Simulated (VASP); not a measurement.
Output of a VASP run:

OSZICAR:
```
       N       E                     dE             d eps       ncg     rms          rms(c)
DAV:   1     0.106484302585E+03    0.10648E+03   -0.87976E+03  1550   0.118E+03
DAV:   2    -0.197241872043E+01   -0.10846E+03   -0.10361E+03  1764   0.288E+02
DAV:   3    -0.666133027266E+01   -0.46889E+01   -0.46742E+01  1814   0.626E+01
DAV:   4    -0.669629132462E+01   -0.34961E-01   -0.34954E-01  1744   0.537E+00
DAV:   5    -0.669680759001E+01   -0.51627E-03   -0.51623E-03  1834   0.634E-01    0.771E+00
DAV:   6    -0.616288005952E+01    0.53393E+00   -0.10705E+00  2083   0.139E+01    0.616E+00
DAV:   7    -0.614525306937E+01    0.17627E-01   -0.20397E-01  1594   0.362E+00    0.311E+00
DAV:   8    -0.614545611403E+01   -0.20304E-03   -0.19368E-02  1674   0.209E+00    0.280E-01
DAV:   9    -0.614527947802E+01    0.17664E-03   -0.26249E-03  1804   0.835E-01    0.717E-02
DAV:  10    -0.614544357759E+01   -0.16410E-03   -0.29547E-04  1629   0.174E-01    0.811E-02
DAV:  11    -0.614553000611E+01   -0.86429E-04   -0.13206E-04  1612   0.125E-01    0.164E-02
DAV:  12    -0.614551860951E+01    0.11397E-04   -0.46061E-05  1982   0.985E-02    0.848E-03
DAV:  13    -0.614551989859E+01   -0.12891E-05   -0.50339E-06  1594   0.162E-02    0.681E-03
DAV:  14    -0.614551974750E+01    0.15108E-06   -0.16801E-07  1524   0.343E-03    0.389E-03
DAV:  15    -0.614551968721E+01    0.60297E-07   -0.12076E-07  1180   0.281E-03
   1 F= -.61455197E+01 E0= -.61455197E+01  d E =-.586299E-17
```

### OUTCAR
```
------------------------ aborting loop because EDIFF is reached ----------------------------------------
  FORCE on cell =-STRESS in cart. coord.  units (eV):
  Direction    XX          YY          ZZ          XY          YZ          ZX
  --------------------------------------------------------------------------------------
  Total        0.2139955      0.2441685      0.2139955      0.0000000      0.0000000      0.0000000
  in kB        6.6398651      7.5760741      6.6398651      0.0000000      0.0000000      0.0000000
  external PRESSURE =       6.9519348 kB  Pullay stress =       0.0000000 kB
  volume of cell :       51.64
      direct lattice vectors                 reciprocal lattice vectors
     0.000000000  2.945714919  2.960517507    -0.168889391  0.169738082  0.168889391
     2.960517507  0.000000000  2.960517507     0.168889391 -0.169738082  0.168889391
     2.960517507  2.945714919  0.000000000     0.168889391  0.169738082 -0.168889391
  FREE ENERGIE OF THE ION-ELECTRON SYSTEM (eV)
  ---------------------------------------------------
  free  energy   TOTEN  =        -6.1455196872 eV

  energy  without entropy=       -6.1455196872  energy(sigma->0) =       -6.14551969
```
(Selected blocks of OUTCAR.)

**POSCAR**
```
CdS
1
    0.0000000000     2.9457149191     2.9605175066
    2.9605175066     0.0000000000     2.9605175066
    2.9605175066     2.9457149191     0.0000000000
Cd S
1 1
Direct
  0.0000000000   0.0000000000   0.0000000000
  0.2500000000   0.2500000000   0.2500000000
```

**Question.** Write an INCAR and KPOINTS that could have produced this output.

**Answer.** Several could match; the one computed here: the input of the run itself, PBE GGA, plane waves, VASP's PBE PAW potentials (set 64).

### INCAR
```
NELM = 100
ALGO = Normal   ! blocked Davidson
LWAVE = .FALSE.
LASPH = .TRUE.   ! aspherical one-centre terms
ENCUT = 480   ! plane-wave cut-off (eV)
ISIF = 2
PREC = Accurate
SIGMA = 0.05   ! width (eV)
LMAXMIX = 4
ISMEAR = 0
EDIFF = 1E-7   ! SCF stop (eV)
LREAL = .FALSE.   ! projection in real space or not
GGA = PE
LCHARG = .FALSE.
SYSTEM = CdS
```

### KPOINTS
```
K-points
0
Gamma
 8 8 8
0 0 0
```

POTCAR, in this order: Cd S (PBE.64 set). Program: vasp_std.

The compound is CdS in the zinc blende structure, a metastable form; wurtzite is the usual one. This cell was strained or had an atom moved on purpose.
